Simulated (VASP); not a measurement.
Calculation: SCAN meta-GGA, VASP's PBE PAW potentials (set 64) (plane waves; VASP).

VASP ran on this input.

POSCAR:
```
IrO2
1
    4.4861766340     0.0000000000     0.0000000000
   -0.0000000000     4.4861766340     0.0000000000
    0.0000000000     0.0000000000     3.1623835552
Ir O
2 4
Direct
  0.0000000000   0.0000000000   0.0000000000
  0.5000000000   0.5000000000   0.5000000000
  0.3086788686   0.3086788686   0.0000000000
  0.8086788686   0.1913211314   0.5000000000
  0.1913211314   0.8086788686   0.5000000000
  0.6913211314   0.6913211314   0.0000000000
```

**INCAR**
```
SYSTEM=IrO2
PREC=Accurate; ENCUT=520; LREAL=.FALSE.
LASPH=.TRUE.
EDIFF=1E-6; NELM=100; ALGO=Normal
LMAXMIX=6; LMIXTAU=.TRUE.
ISMEAR=1; SIGMA=0.1
METAGGA=SCAN
IBRION=2; NSW=60; ISIF=3
EDIFFG=-0.02
LWAVE=.FALSE.; LCHARG=.FALSE.
```

### KPOINTS
```
Automatic mesh
0
Gamma
6 6 9
0 0 0
```

POTCAR, in this order: Ir O (PBE.64 set). Program: vasp_std.

What will the output report for the number of irreducible k-points (NKPTS), largest plane-wave count, number of space-group operations, FFT grid (NGX, NGY, NGZ)?

The number of irreducible k-points (NKPTS) is 50 and the largest plane-wave count comes out as 1736. The number of space-group operations is 16 and the FFT grid (NGX, NGY, NGZ) is 36 × 36 × 24.

The compound is IrO2 in the rutile structure. This run relaxes it. Symmetry was kept, so distortions that lower it aren't found. The start is the result of an earlier pass.
